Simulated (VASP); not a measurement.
# CIBrF₂: screened Coulomb integrals of an active space by constrained RPA

CIBrF₂, molecule in box, 5 atoms in the cell. PBE, constrained RPA for the effective Coulomb interaction; PAW potentials F_GW, C_GW, Br_GW, I_GW (PBE set).

Room added around the molecule (Å): 8; Target states: HOMO-1 to LUMO+1; Empty bands asked for: 361; Cutoff of the response function (eV): 80.

## Input

INCAR.step1:
```
ENCUT = 490 ; PREC = Accurate
ISMEAR = -1 ; SIGMA = 0.02
LASPH = T ; EDIFF = 1E-7
GGA = PE ; ALGO = Normal
NELM = 150 ; LWAVE = T
LCHARG = F
```

INCAR.step2, as INCAR.step1 but for:
```
- NELM = 150
+ NELM = 40
+ NELMIN = 12
+ NBANDS = 377
+ LOPTICS = T
```

INCAR.step3:
```
SYSTEM = CIBrF2
ENCUT = 490
PREC = Accurate
ISMEAR = -1
SIGMA = 0.02
LASPH = .True.
GGA = PE
ALGO = CRPA
NBANDS = 380
ENCUTGW = 80
PRECFOCK = Fast
LOCALIZED_BASIS = BLOCH
LWAVE = .False.
LCHARG = .False.
NCRPA_BANDS = 15 16 17 18
NTARGET_STATES = 15 16 17 18
```

KPOINTS:
```
k-points
0
Gamma
  1 1 1
```

POSCAR:
```
CIBrF2
1.0
   10.8200000000      0.0000000000      0.0000000000
    0.0000000000     10.7300000000      0.0000000000
    0.0000000000      0.0000000000     10.3300000000
F C Br I
2 1 1 1
Direct
    0.3695147900      0.5943569400      0.4738625300
    0.4771580400      0.4928192000      0.6128170400
    0.4688216200      0.5232851800      0.4886640800
    0.4488216200      0.3730149200      0.3871829600
    0.6304852100      0.6269850800      0.4330203300
```

Commands (each step's output is kept before the next begins):
```
cat potpaw_PBE.64/F_GW/POTCAR potpaw_PBE.64/C_GW/POTCAR potpaw_PBE.64/Br_GW/POTCAR potpaw_PBE.64/I_GW/POTCAR > POTCAR
cp INCAR.step1 INCAR
mpirun -np 4 vasp_std > vasp.out
cp INCAR.step2 INCAR
mpirun -np 4 vasp_std > vasp.out
cp INCAR.step3 INCAR
mpirun -np 4 vasp_std > vasp.out
```

## Result

- Screened Coulomb integral, mean over all pairs of target states (eV): 6.02
- Bare Coulomb integral, mean over all pairs (eV): 7.56
- Screened exchange between different states, mean (eV): 0.28
- Bare exchange between different states, mean (eV): 0.44

Target levels:

| Band | Energy (eV) | Occupation |
|---|---|---|
| 15 | -6.32 | 1.00 |
| 16 | -6.14 | 1.00 |
| 17 | -2.51 | 0.00 |
| 18 | -0.92 | 0.00 |

Screened density-density integrals (eV):

| Band | 15 | 16 | 17 | 18 |
|---|---|---|---|---|
| 15 | 7.34 | 6.35 | 5.96 | 5.19 |
| 16 | 6.35 | 6.82 | 5.92 | 5.33 |
| 17 | 5.96 | 5.92 | 6.48 | 5.84 |
| 18 | 5.19 | 5.33 | 5.84 | 6.55 |

Screened exchange integrals (eV):

| Band | 15 | 16 | 17 | 18 |
|---|---|---|---|---|
| 15 | 7.34 | 0.33 | 0.23 | 0.09 |
| 16 | 0.33 | 6.82 | 0.24 | 0.10 |
| 17 | 0.23 | 0.24 | 6.48 | 0.67 |
| 18 | 0.09 | 0.10 | 0.67 | 6.55 |

Bare density-density integrals (eV):

| Band | 15 | 16 | 17 | 18 |
|---|---|---|---|---|
| 15 | 9.83 | 8.24 | 7.38 | 5.82 |
| 16 | 8.24 | 8.81 | 7.27 | 6.10 |
| 17 | 7.38 | 7.27 | 8.46 | 7.65 |
| 18 | 5.82 | 6.10 | 7.65 | 8.97 |

VASP 6.6.1 took 107 s on 4 cores (Intel Xeon 6975P-C (Granite Rapids)), a shared host.
